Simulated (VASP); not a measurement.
All values below come from PBE GGA with D3 dispersion (Becke-Johnson damping), VASP's PBE PAW potentials (set 64) (plane waves; VASP).

VASP input:

File KPOINTS:
```
K-points
0
gamma
  4 4 1
```

File POSCAR:
```
Ge(100) with 4 NH2
8.145870
  1.0000000000   0.0000000000   0.0000000000
  0.0000000000   1.0000000000   0.0000000000
  0.0000000000   0.0000000000   3.4679659754
Ge H N
32 16 4
Direct
  0.0000028143   0.0000016479   0.2999364072
  0.2499928552   0.9999980968   0.3507338312
  0.2500052904   0.2498755629   0.4017794993
  0.9999836425   0.2501784309   0.4527318380
  0.0000192476   0.9999900314   0.5037069362
  0.2499228218   0.0000139995   0.5547544638
  0.2499743369   0.2508332668   0.6059479835
  0.0001078665   0.3379725825   0.6560542236
  0.0000026066   0.4999968033   0.2999317121
  0.2499937717   0.5000033605   0.3507515717
  0.2500086421   0.7501218913   0.4017800894
  0.9999731769   0.7498246578   0.4527303861
  0.0000160698   0.5000034678   0.5037180579
  0.2499231766   0.4999963563   0.5545662565
  0.2500636800   0.7491602176   0.6059479608
  0.9996863053   0.6618986374   0.6560053846
  0.5000028143   0.0000016479   0.2999364072
  0.7499928552   0.9999980968   0.3507338312
  0.7500052904   0.2498755629   0.4017794993
  0.4999836425   0.2501784309   0.4527318380
  0.5000192476   0.9999900314   0.5037069362
  0.7499228218   0.0000139995   0.5547544638
  0.7499743369   0.2508332668   0.6059479835
  0.5001078665   0.3379725825   0.6560542236
  0.5000026066   0.4999968033   0.2999317121
  0.7499937717   0.5000033605   0.3507515717
  0.7500086421   0.7501218913   0.4017800894
  0.4999731769   0.7498246578   0.4527303861
  0.5000160698   0.5000034678   0.5037180579
  0.7499231766   0.4999963563   0.5545662565
  0.7500636800   0.7491602176   0.6059479608
  0.4996863053   0.6618986374   0.6560053846
  0.9999985029   0.1475110290   0.2654893803
  0.9999987640   0.8524892496   0.2654895725
  0.9999995659   0.6475182815   0.2654953620
  0.9999979963   0.3524821387   0.2654949274
  0.4999985029   0.1475110290   0.2654893803
  0.4999987640   0.8524892496   0.2654895725
  0.4999995659   0.6475182815   0.2654953620
  0.4999979963   0.3524821387   0.2654949274
  0.9103495430   0.3037749762   0.7362659514
  0.9899316649   0.1395040999   0.7337701470
  0.9199521496   0.8222566730   0.7340004995
  0.9869834000   0.6438660610   0.7383975492
  0.4103495430   0.3037749762   0.7362659514
  0.4899316649   0.1395040999   0.7337701470
  0.4199521496   0.8222566730   0.7340004995
  0.4869834000   0.6438660610   0.7383975492
  0.0078456886   0.2527065973   0.7168348013
  0.0013924207   0.7584528830   0.7145512075
  0.5078456886   0.2527065973   0.7168348013
  0.5013924207   0.7584528830   0.7145512075
```

### INCAR
```
LDIPOL = .True.
ISMEAR = 0
IVDW = 12   # D3, Becke-Johnson
DIPOL = 0.5 0.5 0.5
EDIFF = 1E-6   # SCF stop (eV)
IDIPOL = 3
LREAL = Auto   # projection in real space or not
NELMIN = 4
LMAXMIX = 4   # l cut-off of mixed one-centre charges
LVHAR = .True.
SYSTEM = Ge(100) with 4 NH2
LCHARG = .False.
GGA = PE   # PBE
ENCUT = 450
NELM = 100   # most electronic steps
LORBIT = 11
LASPH = .True.   # aspherical one-centre terms
ALGO = Normal   # blocked Davidson
SYMPREC = 1E-4
LWAVE = .False.
SIGMA = 0.05   # width (eV)
PREC = Normal
```

POTCAR, in this order: Ge H N (PBE.64 set). Program: vasp_std. Read from the step before: WAVECAR.

Output

File OSZICAR:
```
       N       E                     dE             d eps       ncg     rms          rms(c)
DAV:   1    -0.227401645001E+03   -0.22740E+03   -0.29234E-06  2128   0.814E-03    0.186E-03
DAV:   2    -0.227401644337E+03    0.66411E-06   -0.21400E-06  2080   0.101E-02    0.891E-04
DAV:   3    -0.227401644240E+03    0.96929E-07   -0.19292E-07  1680   0.316E-03    0.288E-04
DAV:   4    -0.227401644254E+03   -0.14382E-07   -0.19010E-07  1440   0.929E-04
   1 F= -.23564119E+03 E0= -.23564119E+03  d E =-.167806E-09
```

**OUTCAR**
```
------------------------ aborting loop because EDIFF is reached ----------------------------------------
 Edisp (eV)   -8.23954
  FORCE on cell =-STRESS in cart. coord.  units (eV):
  Direction    XX          YY          ZZ          XY          YZ          ZX
  --------------------------------------------------------------------------------------
  Total     -10.07301    -7.06793    -7.95611    -2.91298     6.58432     4.21373
  in kB      -8.60960    -6.04110    -6.80024    -2.48978     5.62774     3.60155
  external pressure =       -7.15 kB  Pullay stress =        0.00 kB
  volume of cell :     1874.51
      direct lattice vectors                 reciprocal lattice vectors
     8.145870000  0.000000000  0.000000000     0.122761596  0.000000000  0.000000000
     0.000000000  8.145870000  0.000000000     0.000000000  0.122761596  0.000000000
     0.000000000  0.000000000 28.249600000     0.000000000  0.000000000  0.035398731
 POSITION                                       TOTAL-FORCE (eV/Angst)
 -----------------------------------------------------------------------------------
      0.00002      0.00001      8.47308         0.000424      0.000438      0.261609
      2.03641      8.14585      9.90809        -0.006640     -0.000076     -0.149710
      2.03651      2.03545     11.35011         0.002710     -0.098610     -0.009215
      8.14574      2.03792     12.78949        -0.019664      0.151526     -0.061227
      0.00016      8.14579     14.22952         0.010389     -0.005688     -0.044013
      2.03584      0.00011     15.67159        -0.061793      0.005180      0.226904
      2.03626      2.04326     17.11779        -0.041397      0.656255      0.671437
      0.00088      2.75308     18.53327         0.053317     -0.521489     -1.474404
      0.00002      4.07291      8.47295         0.000365     -0.001041      0.253457
      2.03642      4.07296      9.90859        -0.005775      0.002013     -0.089843
      2.03654      6.11040     11.35013         0.002950      0.096398     -0.008566
      8.14565      6.10797     12.78945        -0.017919     -0.147445     -0.063471
      0.00013      4.07296     14.22983         0.006454     -0.003202     -0.036222
      2.03584      4.07291     15.66627        -0.058739      0.004188     -0.385029
      2.03699      6.10256     17.11779         0.048754     -0.686537      0.628179
      8.14331      5.39174     18.53189        -0.412509      0.116216     -2.064099
      4.07296      0.00001      8.47308         0.000424      0.000438      0.261609
      6.10934      8.14585      9.90809        -0.006640     -0.000076     -0.149710
      6.10945      2.03545     11.35011         0.002710     -0.098610     -0.009215
      4.07280      2.03792     12.78949        -0.019664      0.151526     -0.061227
      4.07309      8.14579     14.22952         0.010389     -0.005688     -0.044013
      6.10877      0.00011     15.67159        -0.061793      0.005180      0.226904
      6.10919      2.04326     17.11779        -0.041397      0.656255      0.671437
      4.07381      2.75308     18.53327         0.053317     -0.521489     -1.474404
      4.07296      4.07291      8.47295         0.000365     -0.001041      0.253457
      6.10935      4.07296      9.90859        -0.005775      0.002013     -0.089843
      6.10947      6.11040     11.35013         0.002950      0.096398     -0.008566
      4.07272      6.10797     12.78945        -0.017919     -0.147445     -0.063471
      4.07307      4.07296     14.22983         0.006454     -0.003202     -0.036222
      6.10878      4.07291     15.66627        -0.058739      0.004188     -0.385029
      6.10992      6.10256     17.11779         0.048754     -0.686537      0.628179
      4.07038      5.39174     18.53189        -0.412509      0.116216     -2.064099
      8.14586      1.20161      7.49997        -0.002097      0.139663      0.024751
      8.14586      6.94427      7.49997        -0.002379     -0.138538      0.024951
      8.14587      5.27460      7.50014        -0.001598      0.147133      0.040598
      8.14585      2.87127      7.50013        -0.002627     -0.146489      0.039379
      4.07292      1.20161      7.49997        -0.002097      0.139663      0.024751
      4.07292      6.94427      7.49997        -0.002379     -0.138538      0.024951
      4.07293      5.27460      7.50014        -0.001598      0.147133      0.040598
      4.07292      2.87127      7.50013        -0.002627     -0.146489      0.039379
      7.41559      2.47451     20.79922         0.578176      0.582128     -0.682239
      8.06385      1.13638     20.72871         0.885083      0.008218     -1.671347
      7.49381      6.69800     20.73522        -1.014031      1.030890     -0.728993
      8.03984      5.24485     20.85944         0.919605      2.379094     -1.839991
      3.34265      2.47451     20.79922         0.578176      0.582128     -0.682239
      3.99092      1.13638     20.72871         0.885083      0.008218     -1.671347
      3.42088      6.69800     20.73522        -1.014031      1.030890     -0.728993
      3.96690      5.24485     20.85944         0.919605      2.379094     -1.839991
      0.06391      2.05852     20.25030        -1.382609     -0.122474      3.082383
      0.01134      6.17826     20.18579         0.521549     -3.447753      4.054719
      4.13684      2.05852     20.25030        -1.382609     -0.122474      3.082383
      4.08428      6.17826     20.18579         0.521549     -3.447753      4.054719
 -----------------------------------------------------------------------------------
    total drift:                                0.057314     -0.022225      0.485366
  FREE ENERGIE OF THE ION-ELECTRON SYSTEM (eV)
  ---------------------------------------------------
  free  energy   TOTEN  =      -235.6411889315 eV

  energy  without entropy=     -235.6411889313  energy(sigma->0) =     -235.64118893

 total charge

# of ion       s       p       d       tot
------------------------------------------
    1        1.102   1.363   0.081   2.545
    2        1.123   1.227   0.052   2.403
    3        1.130   1.211   0.055   2.396
    4        1.133   1.210   0.055   2.398
    5        1.137   1.201   0.055   2.392
    6        1.139   1.181   0.055   2.374
    7        1.145   1.177   0.047   2.368
    8        1.116   1.147   0.108   2.370
    9        1.102   1.362   0.081   2.545
   10        1.123   1.224   0.052   2.399
   11        1.130   1.211   0.055   2.396
   12        1.133   1.210   0.055   2.398
   13        1.133   1.212   0.056   2.400
   14        1.130   1.223   0.056   2.408
   15        1.145   1.177   0.047   2.368
   16        1.116   1.161   0.114   2.392
   17        1.102   1.363   0.081   2.545
   18        1.123   1.227   0.052   2.403
   19        1.130   1.211   0.055   2.396
   20        1.133   1.210   0.055   2.398
   21        1.137   1.201   0.055   2.392
   22        1.139   1.181   0.055   2.374
   23        1.145   1.177   0.047   2.368
   24        1.116   1.147   0.108   2.370
   25        1.102   1.362   0.081   2.545
   26        1.123   1.224   0.052   2.399
   27        1.130   1.211   0.055   2.396
   28        1.133   1.210   0.055   2.398
   29        1.133   1.212   0.056   2.400
   30        1.130   1.223   0.056   2.408
   31        1.145   1.177   0.047   2.368
...
```
(Selected blocks of OUTCAR.)

This is a single-point run on an unrelaxed geometry: the electronic steps converged, but forces on the NH2 groups reach 5.3 eV/Å, so the energy is not that of the relaxed surface.

The cell is a thin slab with vacuum, built from Ge (diamond).
